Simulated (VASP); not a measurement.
Computed with LDA (Ceperley-Alder, Perdew-Zunger), VASP's LDA PAW potentials (set 64) (plane waves; VASP 6.6.1).

A VASP calculation is set up with these files.

**POSCAR**
```
MgSe
3.8608030
  0.0000000000   0.7071067858   0.7071067858
  0.7071067858   0.0000000000   0.7071067858
  0.7071067858   0.7071067858   0.0000000000
Mg Se
1 1
Cartesian
  0.0000000000   0.0000000000   0.0000000000
  0.7071067858   0.7071067858   0.7071067858
```

### INCAR
```
ALGO = Normal
EDIFF = 1E-6
ENCUT = 300
ISIF = 2
ISMEAR = -1
LASPH = .True.
LCHARG = .False.
LMAXMIX = 4
LREAL = .False.
LWAVE = .False.
NELM = 100
PREC = Accurate
SIGMA = 0.05
SYSTEM = MgSe
```

File KPOINTS:
```
K-points
0
gamma
  7 7 7
0 0 0
```

POTCAR, in this order: Mg Se (LDA.64 set). Program: vasp_std.

The resulting files:

### OSZICAR
```
       N       E                     dE             d eps       ncg     rms          rms(c)
DAV:   1     0.144271780932E+02    0.14427E+02   -0.26238E+03   328   0.502E+02
DAV:   2    -0.834158188435E+01   -0.22769E+02   -0.22203E+02   432   0.868E+01
DAV:   3    -0.892644989136E+01   -0.58487E+00   -0.58487E+00   392   0.191E+01
DAV:   4    -0.892807973696E+01   -0.16298E-02   -0.16298E-02   504   0.111E+00
DAV:   5    -0.892808308452E+01   -0.33476E-05   -0.33476E-05   392   0.249E-02    0.307E+00
DAV:   6    -0.863929818958E+01    0.28878E+00   -0.62783E-01   352   0.360E+00    0.192E+00
DAV:   7    -0.858835626365E+01    0.50942E-01   -0.21906E-01   416   0.220E+00    0.940E-01
DAV:   8    -0.858457695889E+01    0.37793E-02   -0.84578E-03   344   0.595E-01    0.207E-01
DAV:   9    -0.858450839678E+01    0.68562E-04   -0.18757E-04   456   0.840E-02    0.124E-01
DAV:  10    -0.858449389325E+01    0.14504E-04   -0.98800E-05   376   0.488E-02    0.238E-02
DAV:  11    -0.858449356829E+01    0.32496E-06   -0.15184E-06   400   0.882E-03
   1 F= -.85844936E+01 E0= -.85844936E+01  d E =-.613126E-09
```

**OUTCAR**
```
------------------------ aborting loop because EDIFF is reached ----------------------------------------
  FORCE on cell =-STRESS in cart. coord.  units (eV):
  Direction    XX          YY          ZZ          XY          YZ          ZX
  --------------------------------------------------------------------------------------
  Total       -0.6945015     -0.6945015     -0.6945015      0.0000000      0.0000000     -0.0000000
  in kB      -27.3442394    -27.3442394    -27.3442394      0.0000000      0.0000000     -0.0000000
  external PRESSURE =     -27.3442394 kB  Pullay stress =       0.0000000 kB
  volume of cell :       40.69
      direct lattice vectors                 reciprocal lattice vectors
     0.000000000  2.730000000  2.730000000    -0.183150183  0.183150183  0.183150183
     2.730000000  0.000000000  2.730000000     0.183150183 -0.183150183  0.183150183
     2.730000000  2.730000000  0.000000000     0.183150183  0.183150183 -0.183150183
 POSITION                                       TOTAL-FORCE (eV/Angst)
 -----------------------------------------------------------------------------------
      0.00000      0.00000      0.00000         0.000000      0.000000     -0.000000
      2.73000      2.73000      2.73000        -0.000000     -0.000000      0.000000
 -----------------------------------------------------------------------------------
    total drift:                               -0.000000     -0.000000      0.000000
  FREE ENERGIE OF THE ION-ELECTRON SYSTEM (eV)
  ---------------------------------------------------
  free  energy   TOTEN  =        -8.5844935683 eV

  energy  without entropy=       -8.5844935677  energy(sigma->0) =       -8.58449357
```
(Selected blocks of OUTCAR.)

The structure is a typed MgSe crystal. The cell was not relaxed at this level. The run is one of a series of settings (GGA removed, POTCAR Mg Se (LDA.64 set) against the base run), some of them coarse on purpose.
